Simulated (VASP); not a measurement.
# TeRh (Fm-3m) in VASP: single point with PBEsol

Aim: the single point of TeRh with PBEsol.

All numbers are computed with VASP 6.6.1; they aren't measurements. Logs are shortened: lines on timing, memory, paths and dates and some standing lists are left out, and cuts for length are marked.

## Step 1: The cell of the first run

Symmetry: Fm-3m, No. 225, cubic system. The conventional cell has a = 5.499 Å, b = 5.499 Å, c = 5.499 Å, α = 90.00°, β = 90.00°, γ = 90.00°. Within 3.6 Å of Te (site symmetry m-3m) lie 6 Rh at 2.75 Å. Within 3.6 Å of Rh (site symmetry m-3m) lie 6 Te at 2.75 Å.

## Step 2: Single point, PBEsol

Input file INCAR:

```
SYSTEM = TeRh
PREC = Accurate ; ENCUT = 500
EDIFF = 1E-6 ; ISMEAR = -1
SIGMA = 0.1 ; LREAL = .FALSE.
LASPH = .TRUE. ; NELM = 120
ALGO = Normal ; ISIF = 2
LWAVE = .FALSE. ; LCHARG = .TRUE.
GGA = PS ; LELF = .TRUE.
LVHAR = .TRUE. ; NBANDS = 18
GGA_COMPAT = .FALSE.
```

Input file KPOINTS:

```
Automatic mesh
0
G
  11 11 11
  0 0 0
```

Input file POSCAR:

```
TeRh
1.0
    0.0000000000      2.7496210000      2.7496210000
    2.7496210000      0.0000000000      2.7496210000
    2.7496210000      2.7496210000      0.0000000000
Te Rh
1 1
Direct
    0.5000000000      0.5000000000      0.5000000000
    0.0000000000      0.0000000000      0.0000000000
```

Potentials or basis: VASP PAW PBE potentials, release 64 (Te, Rh_pv).

Started as:

```console
$ cat potpaw_PBE.64/Te/POTCAR potpaw_PBE.64/Rh_pv/POTCAR > POTCAR
$ mpirun -np 1 vasp_std > vasp.out
```

OUTCAR:

```text
SYSTEM = TeRh
   PREC = Accurate
   ENCUT = 500
   EDIFF = 1E-6
   ISMEAR = -1
   LREAL = .FALSE.
   LASPH = .TRUE.
   NELM = 120
   ISIF = 2
   GGA = PS

 ion  position               nearest neighbor table
   1  0.500  0.500  0.500-   2 2.75   2 2.75   2 2.75   2 2.75   2 2.75   2 2.75
   2  0.000  0.000  0.000-   1 2.75   1 2.75   1 2.75   1 2.75   1 2.75   1 2.75

  LATTYP: Found a face centered cubic cell.
 ALAT       =     5.4992420000

  Lattice vectors:

 A1 = (   0.0000000000,   2.7496210000,   2.7496210000)
 A2 = (   2.7496210000,   0.0000000000,   2.7496210000)
 A3 = (   2.7496210000,   2.7496210000,   0.0000000000)

Analysis of symmetry for initial positions (statically):
=====================================================================
 Subroutine PRICEL returns:
 Original cell was already a primitive cell.

 Routine SETGRP: Setting up the symmetry group for a
 face centered cubic supercell.

 Subroutine GETGRP returns: Found 48 space group operations
 (whereof 48 operations were pure point group operations)
 out of a pool of 48 trial point group operations.

The static configuration has the point symmetry O_h .

Analysis of symmetry for dynamics (positions and initial velocities):
=====================================================================
 Subroutine PRICEL returns:
 Original cell was already a primitive cell.

 Routine SETGRP: Setting up the symmetry group for a
 face centered cubic supercell.

 Subroutine GETGRP returns: Found 48 space group operations
 (whereof 48 operations were pure point group operations)
 out of a pool of 48 trial point group operations.

The dynamic configuration has the point symmetry O_h .

 Subroutine INISYM returns: Found 48 space group operations
 (whereof 48 operations are pure point group operations),
 and found     1 'primitive' translations

----------------------------------------------------------------------------------------

                                     Primitive cell

  volume of cell :      41.5766

  direct lattice vectors                    reciprocal lattice vectors
     0.000000000  2.749621000  2.749621000    -0.181843243  0.181843243  0.181843243
     2.749621000  0.000000000  2.749621000     0.181843243 -0.181843243  0.181843243
     2.749621000  2.749621000  0.000000000     0.181843243  0.181843243 -0.181843243

  length of vectors
     3.888551310  3.888551310  3.888551310     0.314961736  0.314961736  0.314961736

  position of ions in fractional coordinates (direct lattice)
     0.500000000  0.500000000  0.500000000
     0.000000000  0.000000000  0.000000000

  ion indices of the primitive-cell ions
   primitive index   ion index
                 1           1
                 2           2

----------------------------------------------------------------------------------------

 KPOINTS: Automatic mesh

Automatic generation of k-mesh.
 Grid dimensions read from file:
 generate k-points for:   11   11   11

 Generating k-lattice:

  Cartesian coordinates                     Fractional coordinates (reciprocal lattice)
    -0.016531204  0.016531204  0.016531204     0.090909091  0.000000000  0.000000000
     0.016531204 -0.016531204  0.016531204     0.000000000  0.090909091  0.000000000
     0.016531204  0.016531204 -0.016531204     0.000000000  0.000000000  0.090909091

  Length of vectors
     0.028632885  0.028632885  0.028632885

  Shift w.r.t. Gamma in fractional coordinates (k-lattice)
     0.000000000  0.000000000  0.000000000

 Subroutine IBZKPT returns following result:
 ===========================================

 Found     56 irreducible k-points:

 Following reciprocal coordinates:
            Coordinates               Weight
  0.000000  0.000000  0.000000      1.000000
  0.090909  0.000000  0.000000      8.000000
  0.181818  0.000000  0.000000      8.000000
  0.272727  0.000000  0.000000      8.000000
  0.363636  0.000000  0.000000      8.000000
  0.454545  0.000000  0.000000      8.000000
[... 16 lines left out ...]
 -0.272727  0.181818  0.000000     24.000000
 -0.181818  0.181818  0.000000     12.000000
 [... further k-points ...]
   k-points           NKPTS =     56   k-points in BZ     NKDIM =     56   number of bands    NBANDS=     18
   number of dos      NEDOS =    301   number of ions     NIONS =      2
   total plane-waves  NPLWV =  21952
   dimension x,y,z NGX =    28 NGY =   28 NGZ =   28
   dimension x,y,z NGXF=    56 NGYF=   56 NGZF=   56
   ions per type =               1   1
   NGX,Y,Z   is equivalent  to a cutoff of  11.97, 11.97, 11.97 a.u.
   NGXF,Y,Z  is equivalent  to a cutoff of  23.94, 23.94, 23.94 a.u.
 SYSTEM =  TeRh
   PREC   = accura    normal or accurate (medium, high low for compatibility)
   ISTART =      0    job   : 0-new  1-cont  2-samecut
   ICHARG =      2    charge: 1-file 2-atom 10-const
   ISPIN  =      1    spin polarized calculation?
   LNONCOLLINEAR =      F non collinear calculations
   LSORBIT =      F    spin-orbit coupling
   LASPH  =      T    aspherical Exc in radial PAW
   ENCUT  =  500.0 eV  36.75 Ry    6.06 a.u.   7.09  7.09  7.09*2*pi/ulx,y,z
   NELM   =    120;   NELMIN=  2; NELMDL= -5     # of ELM steps
   EDIFF  = 0.1E-05   stopping-criterion for ELM
   LREAL  =      F    real-space projection
   EDIFFG = 0.1E-04   stopping-criterion for IOM
   NSW    =      0    number of steps for IOM
   IBRION =     -1    ionic relax: 0-MD 1-quasi-New 2-CG
   NFREE  =      0    steps in history (QN), initial steepest desc. (CG)
   ISIF   =      2    stress and relaxation
   ISYM   =      2    0-nonsym 1-usesym 2-fastsym
   POTIM  = 0.5000    time-step for ionic-motion
   TEBEG  =    0.0;   TEEND  =   0.0 temperature during run
   PSTRESS=    0.0 pullay stress
   NELECT =      21.0000    total number of electrons
   NUPDOWN=      -1.0000    fix difference up-down
   EMIN   =  10.00;   EMAX   =-10.00  energy-range for DOS
   EFERMI =   0.00;   METHOD = LEGACY
   ISMEAR =    -1;   SIGMA  =   0.10  broadening in eV -4-tet -1-fermi 0-gaus
   EFERMI_NEDOS =   21; number of points for ismear=-14 and -15
   IALGO  =     38    algorithm
   IMIX   =      4    mixing-type and parameters
     AMIX     =   0.40;   BMIX     =  1.00
     AMIX_MAG =   1.60;   BMIX_MAG =  1.00
  volume/ion in A,a.u.               =      20.79       140.29
  Fermi-wavevector in a.u.,A,eV,Ry     =   1.303762  2.463754 23.127131  1.699796
  Thomas-Fermi vector in A             =   2.434743
   LORBIT       =      0    0 simple, 1 ext, 2 COOP (PROOUT), +10 PAW based schemes
   GGA     = PS    functional components
   LHFCALC =     F    Hartree Fock is set to
   AEXX    =    0.0000 exact exchange contribution
   IVDW    =     0    specifies the selected vdW correction
   LEPSILON=     F    determine dielectric tensor
   LRPA    =     F    only Hartree local field effects (RPA)
 non-spin polarized calculation
  energy-cutoff  :      500.00
  volume of cell :       41.58
 maximum number of plane-waves:      1067
   NGX = 15   NGY = 15   NGZ = 15

 number of electron      20.9999998 magnetization

 Free energy of the ion-electron system (eV)
  ---------------------------------------------------
  ext. energy  EPLUGINS =         0.00000000
  ---------------------------------------------------
  free energy    TOTEN  =       -11.77427079 eV

  energy without entropy =      -11.72178680  energy(sigma->0) =      -11.74802880

 E-fermi :   9.0712     XC(G=0): -11.5413

 val. band max:        9.0064596203   @ k =   0.0909   0.0909   0.0000
 cond. band min:       9.0803811920   @ k =  -0.0909   0.0909   0.0000
 fundamental gap:      0.0739215717
 Fermi energy:         9.0711563636

 k-point     1 :       0.0000    0.0000    0.0000
  band No.  band energies     occupation
      1     -36.5778      2.00000
      2     -36.5778      2.00000
      3     -36.5778      2.00000
      4      -4.2250      2.00000
      5       6.9198      2.00000
      6       6.9198      2.00000
[... 10 lines left out ...]
     17      19.0189      0.00000
     18      20.5222      0.00000

 k-point     2 :       0.0909    0.0000    0.0000
  band No.  band energies     occupation
      1     -36.5788      2.00000
      2     -36.5778      2.00000
      3     -36.5778      2.00000
      4      -4.1243      2.00000
      5       6.5814      2.00000
      6       6.5814      2.00000
[... 10 lines left out ...]
     17      18.9467      0.00000
     18      20.1379      0.00000

 k-point     3 :       0.1818    0.0000    0.0000
  band No.  band energies     occupation
      1     -36.5814      2.00000
      2     -36.5779      2.00000
      3     -36.5779      2.00000
      4      -3.8329      2.00000
      5       5.7333      2.00000
      6       5.9801      2.00000
[... 10 lines left out ...]
     17      19.0371      0.00000
     18      20.0757      0.00000

 k-point     4 :       0.2727    0.0000    0.0000
  band No.  band energies     occupation
      1     -36.5849      2.00000
      2     -36.5780      2.00000
      3     -36.5780      2.00000
      4      -3.3890      2.00000
      5       4.4768      2.00000
      6       5.4422      2.00000
[... 10 lines left out ...]
     17      19.2143      0.00000
     18      20.4651      0.00000

 k-point     5 :       0.3636    0.0000    0.0000
  band No.  band energies     occupation
      1     -36.5880      2.00000
      2     -36.5781      2.00000
      3     -36.5781      2.00000
      4      -2.8828      2.00000
      5       3.3300      2.00000
      6       5.0582      2.00000
[... 10 lines left out ...]
     17      20.1592      0.00000
     18      21.1017      0.00000

 k-point     6 :       0.4545    0.0000    0.0000
  band No.  band energies     occupation
      1     -36.5899      2.00000
      2     -36.5782      2.00000
      3     -36.5782      2.00000
      4      -2.5046      2.00000
      5       2.6122      2.00000
      6       4.8601      2.00000
[... 10 lines left out ...]
     17      21.7427      0.00000
     18      21.7526      0.00000

 k-point     7 :       0.0909    0.0909    0.0000
  band No.  band energies     occupation
      1     -36.5785      2.00000
      2     -36.5782      2.00000
      3     -36.5782      2.00000
      4      -4.0923      2.00000
      5       6.1776      2.00000
      6       6.8128      2.00000
[... 10 lines left out ...]
     17      18.6030      0.00000
     18      19.6935      0.00000

 k-point     8 :       0.1818    0.0909    0.0000
  band No.  band energies     occupation
      1     -36.5805      2.00000
      2     -36.5785      2.00000
      3     -36.5781      2.00000
      4      -3.8690      2.00000
      5       5.5131      2.00000
      6       6.3253      2.00000
[... 10 lines left out ...]
     17      18.8974      0.00000
     18      20.0766      0.00000
[... 229 lines left out ...]
     17      21.0762      0.00000
     18      21.8391      0.00000

 k-point    20 :       0.4545    0.1818    0.0000
  band No.  band energies     occupation
      1     -36.5879      2.00000
      2     -36.5802      2.00000
      3     -36.5796      2.00000
      4      -2.6264      2.00000
      5       3.3272      2.00000
      6       4.8510      2.00000
[... 10 lines left out ...]
     17      21.4070      0.00000
     18      22.6910      0.00000

 k-point    21 :      -0.4545    0.1818    0.0000
  band No.  band energies     occupation
      1     -36.5888      2.00000
      2     -36.5809      2.00000
      3     -36.5792      2.00000
      4      -2.4054      2.00000
      5       2.9886      2.00000
      6       4.7061      2.00000
[... 10 lines left out ...]
     17      21.4883      0.00000
     18      21.6694      0.00000

 k-point    22 :      -0.3636    0.1818    0.0000
  band No.  band energies     occupation
      1     -36.5882      2.00000
      2     -36.5814      2.00000
      3     -36.5785      2.00000
      4      -2.5014      2.00000
      5       3.1071      2.00000
      6       4.8359      2.00000
[... 10 lines left out ...]
     17      20.4671      0.00000
     18      21.8773      0.00000

 k-point    23 :      -0.2727    0.1818    0.0000
  band No.  band energies     occupation
      1     -36.5863      2.00000
      2     -36.5814      2.00000
      3     -36.5779      2.00000
      4      -2.8510      2.00000
      5       3.6309      2.00000
      6       5.0116      2.00000
[... 10 lines left out ...]
     17      19.6255      0.00000
     18      21.8929      0.00000

 k-point    24 :      -0.1818    0.1818    0.0000
  band No.  band energies     occupation
      1     -36.5842      2.00000
      2     -36.5806      2.00000
      3     -36.5776      2.00000
      4      -3.2713      2.00000
      5       4.3440      2.00000
      6       5.2401      2.00000
[... 10 lines left out ...]
     17      19.2404      0.00000
     18      21.3300      0.00000

 [... further k-points ...]

------------------------ aborting loop because EDIFF is reached ----------------------------------------

  FORCE on cell =-STRESS in cart. coord.  units (eV):
  Direction    XX          YY          ZZ          XY          YZ          ZX
  --------------------------------------------------------------------------------------
  -------------------------------------------------------------------------------------
  Total       -1.7856913     -1.7856913     -1.7856913      0.0000000     -0.0000000      0.0000000
  in kB      -68.8126765    -68.8126765    -68.8126765      0.0000000     -0.0000000      0.0000000
  external PRESSURE =     -68.8126765 kB  Pullay stress =       0.0000000 kB

 VOLUME and BASIS-vectors are now :
 -----------------------------------------------------------------------------
  energy-cutoff  :      500.00
  volume of cell :       41.58
      direct lattice vectors                 reciprocal lattice vectors
     0.000000000  2.749621000  2.749621000    -0.181843243  0.181843243  0.181843243
     2.749621000  0.000000000  2.749621000     0.181843243 -0.181843243  0.181843243
     2.749621000  2.749621000  0.000000000     0.181843243  0.181843243 -0.181843243

 POSITION                                       TOTAL-FORCE (eV/Angst)
 -----------------------------------------------------------------------------------
      2.74962      2.74962      2.74962         0.000000      0.000000      0.000000
      0.00000      0.00000      0.00000        -0.000000     -0.000000     -0.000000
 -----------------------------------------------------------------------------------
    total drift:                               -0.000000      0.000000      0.000000

  FREE ENERGIE OF THE ION-ELECTRON SYSTEM (eV)
  ---------------------------------------------------
  free  energy   TOTEN  =       -11.7742707917 eV

  energy  without entropy=      -11.7217867995  energy(sigma->0) =      -11.74802880
```

Wall time 45 s (1 thread of Intel Xeon 8481C, shared host); peak memory 0.18 GiB.

Results:

```yaml
Free_energy: -11.7743 eV
Pressure: -6.9 GPa
Band_gap_on_the_k_mesh: zero (an odd number of electrons rules out a gap without spin polarisation)
```

Levels at points of the mesh, in eV from the Fermi level:
```csv
k point,band 6,band 7,band 8,band 9,band 10,band 11,band 12,band 13,band 14,band 15
"(0.00, 0.00, 0.00)",-2.15,-2.13,-2.13,-2.13,-0.17,-0.17,-0.17,4.46,8.19,9.95
```

Caveat: the cell stands under tension; the PAW data sets were made with another functional, which shifts forces and pressure a little; spin-orbit coupling is left out, which moves the levels of the heavy elements; an odd number of electrons without spin polarisation forces a metal; a magnetic or distorted state may lie lower.

The gap in the log of VASP goes by the Fermi energy; the results here count the filled bands.